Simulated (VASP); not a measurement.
Output of a VASP run:

File OSZICAR:
```
       N       E                     dE             d eps       ncg     rms          rms(c)
DAV:   1     0.132611796586E+03    0.13261E+03   -0.68033E+03   288   0.107E+03
DAV:   2    -0.254654355330E+02   -0.15808E+03   -0.14430E+03   496   0.236E+02
DAV:   3    -0.385527562387E+02   -0.13087E+02   -0.13006E+02   368   0.878E+01
DAV:   4    -0.388552534152E+02   -0.30250E+00   -0.30202E+00   360   0.153E+01
DAV:   5    -0.388631933360E+02   -0.79399E-02   -0.79385E-02   368   0.222E+00    0.113E+01
DAV:   6    -0.356251377805E+02    0.32381E+01   -0.80878E+00   360   0.232E+01    0.506E+00
DAV:   7    -0.353213311224E+02    0.30381E+00   -0.67240E-01   360   0.645E+00    0.315E+00
DAV:   8    -0.351901705188E+02    0.13116E+00   -0.38830E-01   360   0.465E+00    0.579E-01
DAV:   9    -0.351825381467E+02    0.76324E-02   -0.25948E-02   348   0.136E+00    0.200E-01
DAV:  10    -0.351781287139E+02    0.44094E-02   -0.33688E-03   372   0.443E-01    0.803E-02
DAV:  11    -0.351762390920E+02    0.18896E-02   -0.21793E-03   360   0.361E-01    0.775E-02
DAV:  12    -0.351766662642E+02   -0.42717E-03   -0.90417E-04   336   0.201E-01    0.228E-02
DAV:  13    -0.351771078374E+02   -0.44157E-03   -0.19573E-04   328   0.996E-02    0.230E-02
DAV:  14    -0.351773481222E+02   -0.24028E-03   -0.44801E-05   340   0.501E-02    0.634E-03
DAV:  15    -0.351775388117E+02   -0.19069E-03   -0.17999E-05   332   0.239E-02    0.379E-03
DAV:  16    -0.351776698571E+02   -0.13105E-03   -0.16140E-05   336   0.198E-02    0.482E-03
DAV:  17    -0.351777276999E+02   -0.57843E-04   -0.45273E-06   336   0.132E-02    0.123E-03
DAV:  18    -0.351777529600E+02   -0.25260E-04   -0.99372E-07   296   0.565E-03    0.662E-04
DAV:  19    -0.351777552259E+02   -0.22660E-05   -0.61135E-08   252   0.177E-03    0.725E-04
DAV:  20    -0.351777570846E+02   -0.18586E-05   -0.45627E-08   244   0.141E-03    0.268E-04
DAV:  21    -0.351777572221E+02   -0.13759E-06   -0.11900E-08   240   0.858E-04
   1 F= -.35602581E+02 E0= -.35602581E+02  d E =-.356026E+02
```

File OUTCAR:
```
------------------------ aborting loop because EDIFF is reached ----------------------------------------
 Edisp (eV)   -0.42482
  FORCE on cell =-STRESS in cart. coord.  units (eV):
  Direction    XX          YY          ZZ          XY          YZ          ZX
  --------------------------------------------------------------------------------------
  Total      -0.00523    -0.00523    -0.00261     0.00000     0.00000     0.00000
  in kB      -0.07984    -0.07984    -0.03988     0.00000     0.00000     0.00000
  external pressure =       -0.07 kB  Pullay stress =        0.00 kB
  volume of cell :      104.96
      direct lattice vectors                 reciprocal lattice vectors
     2.508185217  0.000000000  0.000000000     0.398694639  0.230186416  0.000000000
    -1.254092609  2.172152509  0.000000000     0.000000000  0.460372831  0.000000000
     0.000000000  0.000000000 19.265544797     0.000000000  0.000000000  0.051906137
  FREE ENERGIE OF THE ION-ELECTRON SYSTEM (eV)
  ---------------------------------------------------
  free  energy   TOTEN  =       -35.6025805660 eV

  energy  without entropy=      -35.6025805660  energy(sigma->0) =      -35.60258057

 reached required accuracy - stopping structural energy minimisation
```
(Selected blocks of OUTCAR.)

File POSCAR:
```
BN bilayer
1
    2.5081852171     0.0000000000    -0.0000000000
   -1.2540926086     2.1721525088    -0.0000000000
   -0.0000000000     0.0000000000    19.2655447973
B N
2 2
Direct
  0.6666670000   0.3333330000   0.4139105422
  0.3333330000   0.6666670000   0.5860894578
  0.3333330000   0.6666670000   0.4137975857
  0.6666670000   0.3333330000   0.5862024143
```

### Question
Reconstruct the remaining input files.

### Answer
Several could match; the one computed here: the input of the run itself, PBE GGA with D3 dispersion (Becke-Johnson damping), plane waves, VASP's PBE PAW potentials (set 64).

### KPOINTS
```
Automatic
0
Gamma
  9 9 1
```

INCAR:
```
# general
SYSTEM  =  BN bilayer
PREC    =  Accurate
ENCUT   =  520
LREAL   =  .FALSE.
LASPH   =  .TRUE.

# electronic loop
EDIFF   =  1E-6
NELM    =  100
ALGO    =  Normal

# smearing
ISMEAR  =  0
SIGMA   =  0.05

# functional
GGA     =  PE
IVDW    =  12

# ions
IBRION  =  2
NSW     =  60
ISIF    =  4
EDIFFG  =  -0.02

# output
LWAVE   =  .FALSE.
LCHARG  =  .FALSE.
```

POTCAR, in this order: B N (PBE.64 set). Program: vasp_std.

The cell holds a wide vacuum, so values per volume refer to the whole cell.

The cell is a sheet with vacuum, built from a generated structure.
